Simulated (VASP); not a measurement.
Wanted: the native input for a VASP 6.6.1 run.

| Quantity | Value |
| --- | --- |
| Task | single point |
| Functional | PBEsol |
| Potentials or basis | VASP PAW PBE potentials, release 64 (Li_sv, Ti_sv) |
| Cutoff | 520 eV |
| k mesh | 12 × 12 × 6 |
| Occupations | gaussian, width 0.1 eV |
| Spin | no spin polarisation |
| Dipole correction | no |
| Further INCAR settings | ALGO = Normal; EDIFF = 1e-06; NBANDS = 14 |

The structure of LiTi (LiTi in the Bh ordering) lies in POSCAR:

```
LiTi
1.0
    2.6965008807      0.0000000000      0.0000000000
   -1.3482504404      2.3352382640      0.0000000000
    0.0000000000      0.0000000000      5.2492478605
Li Ti
1 1
Direct
    0.3333333333      0.6666666667      0.2500000000
    0.6666666667      0.3333333333      0.7500000000
```

The input as run:

INCAR

```
ALGO     = Normal         # electronic algorithm
EDIFF    = 1E-6           # SCF threshold, eV
ENCUT    = 520            # plane-wave cutoff, eV
GGA      = PS             # functional
ISIF     = 2              # what is computed and relaxed
ISMEAR   = 0              # smearing method
LASPH    = T              # aspherical terms in the spheres
LCHARG   = T              # write CHGCAR
LELF     = T              # ELF
LREAL    = F              # projectors in reciprocal space
LVHAR    = T            
LWAVE    = F              # write WAVECAR
NBANDS   = 14             # bands
NELM     = 80             # most SCF steps
PREC     = Accurate       # precision mode
SIGMA    = 0.1            # smearing width, eV
```

KPOINTS

```
k-points
0
Gamma
  12 12 6
```

Potentials or basis: VASP PAW PBE potentials, release 64 (Li_sv, Ti_sv).

Launch:

```sh
$ cat potpaw_PBE.64/Li_sv/POTCAR potpaw_PBE.64/Ti_sv/POTCAR > POTCAR
$ mpirun -np 1 vasp_std > vasp.out
```

Wall time 24 s on 1 thread of Intel(R) Xeon(R) Platinum 8259CL CPU @ 2.50GHz (Skylake/Cascade Lake) (shared host), peak memory 0.16 GiB.
